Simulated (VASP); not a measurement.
# Find the fault: CHBrClF, dipole of a molecule

CHBrClF, molecule in box, 5 atoms in the cell. PBE; PAW potentials F, C, Cl, Br, H (PBE set).

The run ends normally, but its results are wrong: dipole moment 213.472 in place of 1.175 D; forces off by up to 35.758 eV/Å; HOMO under the vacuum level 8.126 in place of 7.322 eV.

The input:

INCAR:
```
  PREC = Accurate
  ENCUT = 525
  EDIFF = 1E-6
  ISMEAR = 0
  SIGMA = 0.01
  LREAL = F
  LASPH = T
  ALGO = Normal
  NELM = 120
  LWAVE = F
  LCHARG = F
  GGA = PE
  ISYM = 0
  IDIPOL = 4
  DIPOL = 0.0 0.0 0.0
  LDIPOL = T
  LVHAR = T
```

KPOINTS:
```
Automatic mesh
0
Gamma
  1 1 1
  0 0 0
```

POSCAR:
```
HCBrClF
1.0
   12.7600000000      0.0000000000      0.0000000000
    0.0000000000     12.7600000000      0.0000000000
    0.0000000000      0.0000000000     12.7600000000
F C Cl Br H
1 1 1 1 1
Direct
    0.4604102514      0.5106361063      0.5987290804
    0.5022372200      0.5053507417      0.4999569330
    0.6079858457      0.4169791722      0.4987760997
    0.3920141543      0.4647902241      0.4012709196
    0.5298119608      0.5830208278      0.4765203358
```

Commands:
```
cat potpaw_PBE.64/F/POTCAR potpaw_PBE.64/C/POTCAR potpaw_PBE.64/Cl/POTCAR potpaw_PBE.64/Br/POTCAR potpaw_PBE.64/H/POTCAR > POTCAR
mpirun -np 4 vasp_gam > vasp.out
```

## Answer

Cause: centre for the dipole at the corner of the box. DIPOL names the molecule's centre. The potential step of the correction lies half a cell from there, and here it cuts through the molecule.

Changes that mend it:
```
- DIPOL = 0.0 0.0 0.0
+ DIPOL = 0.5 0.5 0.5
```

The working inputs serve as the yardstick here. Their own meshes and cutoffs needn't be converged.

Time and hardware: 3 timed runs behind this (inputs of 5 atoms) took 35 s to 11 min of wall time each, on 4 MPI ranks of AMD EPYC 9R45 (Zen 5). Among them: PBE relaxation, 11 min. The hosts were shared, so the times are rough.
